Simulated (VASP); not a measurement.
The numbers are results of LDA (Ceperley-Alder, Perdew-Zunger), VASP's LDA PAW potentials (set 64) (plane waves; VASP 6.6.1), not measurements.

A VASP calculation is set up with these files.

### POSCAR
```
KF
1.0
  0.0000000000   2.5080470476   2.5080470476
  2.5080470476   0.0000000000   2.5080470476
  2.5080470476   2.5080470476   0.0000000000
K F
1 1
Cartesian
  0.0000000000   0.0000000000   0.0000000000
  2.5080470476   2.5080470476   2.5080470476
```

### INCAR
```
SYSTEM = KF
PREC = Accurate
ENCUT = 620
EDIFF = 1E-6
NELM = 100
ALGO = Normal
LREAL = .FALSE.
LASPH = .TRUE.
ISMEAR = 0
SIGMA = 0.05
LWAVE = .FALSE.
LCHARG = .FALSE.
IBRION = 2
ISIF = 3
NSW = 40
EDIFFG = -0.02
PSTRESS = 50
```

**KPOINTS**
```
Regular mesh
0
G
  9 9 9
```

POTCAR, in this order: K_sv F (LDA.64 set). Program: vasp_std.

Estimate the energy per atom (σ→0), without the PV term.

The energy per atom (σ→0) is -4.513 eV/atom.

### OSZICAR
```
...
DAV:   6    -0.908928162177E+01    0.11097E+01   -0.39261E+00   904   0.212E+01    0.546E+00
DAV:   7    -0.904914226099E+01    0.40139E-01   -0.12407E-01  1116   0.333E+00    0.335E+00
DAV:   8    -0.902641910015E+01    0.22723E-01   -0.42670E-02   932   0.251E+00    0.211E-01
DAV:   9    -0.902649300668E+01   -0.73907E-04   -0.50957E-03  1240   0.600E-01    0.109E-01
DAV:  10    -0.902653952303E+01   -0.46516E-04   -0.56788E-04   984   0.283E-01    0.459E-02
DAV:  11    -0.902652518741E+01    0.14336E-04   -0.46877E-05  1028   0.844E-02    0.157E-02
DAV:  12    -0.902652570143E+01   -0.51402E-06   -0.36223E-06   948   0.232E-02
   1 F= -.80418427E+01 E0= -.80418427E+01  d E =-.804184E+01
```

The compound is KF in the rock salt structure. It was relaxed first under an external pressure of 5 GPa. With PSTRESS set, F and E0 in the last line of OSZICAR include the PV term, so they are enthalpies; the energy itself is that of the last DAV line.
